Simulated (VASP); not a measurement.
Level of theory: PBE GGA, VASP's PBE PAW potentials (set 64) (plane waves; VASP).

A VASP calculation is set up with these files.

INCAR:
```
! general
SYSTEM   =  TaC
PREC     =  Accurate
ENCUT    =  600
LREAL    =  F
LASPH    =  T

! electronic loop
EDIFF    =  1E-7
NELM     =  100
ALGO     =  Normal
LMAXMIX  =  6

! smearing
ISMEAR   =  1
SIGMA    =  0.1

! functional
GGA      =  PE

! ions
ISIF     =  2

! output
LWAVE    =  F
LCHARG   =  F
```

### POSCAR
```
TaC
1
   -0.0000000000     2.2392880874     2.2392880874
    2.2392880874     0.0000000000     2.2392880874
    2.2392880874     2.2392880874     0.0000000000
Ta C
1 1
Direct
  0.0000000000   0.0000000000   0.0000000000
  0.5000000000   0.5000000000   0.5000000000
```

File KPOINTS:
```
Automatic mesh
0
Gamma
14 14 14
0 0 0
```

POTCAR, in this order: Ta_pv C (PBE.64 set). Program: vasp_std.

Unless said otherwise, spin-orbit coupling is left out, though it shifts the bands of the heavy elements here.

Task: Predict the energy per atom (σ→0), band gap (on the k-mesh).

Result: 
```
Property                                                    Result
------------------------  ----------------------------------------
energy per atom (σ→0)                              -11.099 eV/atom
band gap (on the k-mesh)  none (metal, semimetal or under 0.01 eV)
```

### OSZICAR
```
...
DAV:   8    -0.222002228739E+02    0.24394E-01   -0.73821E-02  2479   0.264E+00    0.418E-01
DAV:   9    -0.221989092423E+02    0.13136E-02   -0.11971E-02  2608   0.718E-01    0.213E-01
DAV:  10    -0.221986333674E+02    0.27587E-03   -0.19551E-03  2568   0.401E-01    0.317E-02
DAV:  11    -0.221986186941E+02    0.14673E-04   -0.68855E-05  2702   0.912E-02    0.185E-02
DAV:  12    -0.221986163242E+02    0.23700E-05   -0.90254E-06  2754   0.311E-02    0.906E-03
DAV:  13    -0.221986159778E+02    0.34638E-06   -0.38746E-07  2498   0.779E-03    0.784E-04
DAV:  14    -0.221986159730E+02    0.47612E-08   -0.15995E-08  1258   0.123E-03
   1 F= -.22198616E+02 E0= -.22198429E+02  d E =-.561512E-03
```

The compound is TaC in the rock salt structure. It was relaxed first. The electron count is odd and the run is not spin-polarised, which forces a metal.
